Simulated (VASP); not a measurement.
These are r2SCAN meta-GGA, VASP's PBE PAW potentials (set 64) (plane waves; VASP 6.6.1) values and carry that method's errors.

VASP ran on this input.

INCAR:
```
SYSTEM = SrTe
PREC = Accurate; ENCUT = 480; LREAL = .False.
LASPH = .True.
EDIFF = 1E-7; NELM = 100; ALGO = Normal
LMAXMIX = 4; LMIXTAU = .True.
ISMEAR = 0; SIGMA = 0.05
METAGGA = R2SCAN
IBRION = 2; NSW = 30; ISIF = 2
EDIFFG = -0.01
LWAVE = .False.; LCHARG = .False.
```

### POSCAR
```
SrTe
1.0
  0.0083881817   3.3552726750   3.3552726750
  3.3636608567   0.0000000000   3.3636608567
  3.3552726750   3.3552726750   0.0083881817
Sr Te
1 1
Cart
  0.0000000000   0.0000000000   0.0000000000
  3.3636608567   3.3552726750   3.3636608567
```

### KPOINTS
```
Automatic mesh
0
Gamma
6 6 6
0 0 0
```

POTCAR, in this order: Sr_sv Te (PBE.64 set). Program: vasp_std.

The resulting files:

### OSZICAR
```
       N       E                     dE             d eps       ncg     rms          rms(c)
DAV:   1     0.331416488847E+02    0.33142E+02   -0.69086E+03  1104   0.112E+03
DAV:   2    -0.438174416227E+02   -0.76959E+02   -0.72519E+02  1320   0.209E+02
DAV:   3    -0.484561299549E+02   -0.46387E+01   -0.46009E+01  1708   0.464E+01
DAV:   4    -0.486908153747E+02   -0.23469E+00   -0.23414E+00  1672   0.895E+00
DAV:   5    -0.486942434908E+02   -0.34281E-02   -0.34278E-02  1512   0.115E+00    0.128E+01
DAV:   6    -0.444928046524E+02    0.42014E+01   -0.19111E+00  1564   0.885E+00    0.881E+00
DAV:   7    -0.453365126779E+02   -0.84371E+00   -0.87338E-01  1536   0.919E+00    0.148E+00
DAV:   8    -0.452702148202E+02    0.66298E-01   -0.63923E-01  1412   0.650E+00    0.242E+00
DAV:   9    -0.444183427869E+02    0.85187E+00   -0.19702E-01  1132   0.466E+00    0.120E+00
DAV:  10    -0.445563781234E+02   -0.13804E+00   -0.36986E-02  1404   0.194E+00    0.374E-01
DAV:  11    -0.445191570556E+02    0.37221E-01   -0.90655E-02  1116   0.329E+00    0.917E-01
DAV:  12    -0.445541233163E+02   -0.34966E-01   -0.27049E-02  1120   0.180E+00    0.392E-01
DAV:  13    -0.445883983593E+02   -0.34275E-01   -0.83114E-03  1176   0.843E-01    0.280E-01
DAV:  14    -0.445958172920E+02   -0.74189E-02   -0.31250E-03  1208   0.677E-01    0.109E-01
DAV:  15    -0.445956102608E+02    0.20703E-03   -0.68277E-04  1420   0.284E-01    0.805E-02
DAV:  16    -0.445957748760E+02   -0.16462E-03   -0.18924E-04  1384   0.147E-01    0.111E-01
DAV:  17    -0.445958422130E+02   -0.67337E-04   -0.23214E-05  1400   0.580E-02    0.858E-02
DAV:  18    -0.445958533642E+02   -0.11151E-04   -0.60290E-05  1248   0.916E-02    0.430E-02
DAV:  19    -0.445959077956E+02   -0.54431E-04   -0.42940E-05  1436   0.727E-02    0.702E-03
DAV:  20    -0.445959153223E+02   -0.75267E-05   -0.76172E-06  1704   0.281E-02    0.682E-03
DAV:  21    -0.445959159504E+02   -0.62812E-06   -0.13656E-06  1284   0.150E-02    0.475E-03
DAV:  22    -0.445959170192E+02   -0.10688E-05   -0.17620E-06  1336   0.152E-02    0.284E-03
DAV:  23    -0.445959166929E+02    0.32627E-06   -0.34773E-07  1316   0.669E-03    0.527E-04
DAV:  24    -0.445959169167E+02   -0.22378E-06   -0.61532E-08   964   0.268E-03    0.815E-04
DAV:  25    -0.445959168730E+02    0.43666E-07   -0.16846E-08   808   0.113E-03
   1 F= -.44595917E+02 E0= -.44595917E+02  d E =-.445959E+02
```

### OUTCAR
```
------------------------ aborting loop because EDIFF is reached ----------------------------------------
  FORCE on cell =-STRESS in cart. coord.  units (eV):
  Direction    XX          YY          ZZ          XY          YZ          ZX
  --------------------------------------------------------------------------------------
  Total        0.0063697      0.0062273      0.0063697      0.0000000      0.0000000     -0.0384889
  in kB        0.1350886      0.1320682      0.1350886      0.0000000      0.0000000     -0.8162722
  external PRESSURE =       0.1340818 kB  Pullay stress =       0.0000000 kB
  volume of cell :       75.55
      direct lattice vectors                 reciprocal lattice vectors
     0.008388182  3.355272675  3.355272675    -0.149392667  0.149019185  0.149392667
     3.363660857  0.000000000  3.363660857     0.148647566 -0.149019185  0.148647566
     3.355272675  3.355272675  0.008388182     0.149392667  0.149019185 -0.149392667
 POSITION                                       TOTAL-FORCE (eV/Angst)
 -----------------------------------------------------------------------------------
      0.00000      0.00000      0.00000        -0.000000      0.000000     -0.000000
      3.36366      3.35527      3.36366         0.000000      0.000000      0.000000
 -----------------------------------------------------------------------------------
    total drift:                                0.000000      0.000000      0.000000
  FREE ENERGIE OF THE ION-ELECTRON SYSTEM (eV)
  ---------------------------------------------------
  free  energy   TOTEN  =       -44.5959168730 eV

  energy  without entropy=      -44.5959168730  energy(sigma->0) =      -44.59591687

 reached required accuracy - stopping structural energy minimisation
```
(Selected blocks of OUTCAR.)

The compound is SrTe in the rock salt structure. This cell was strained or had an atom moved on purpose.
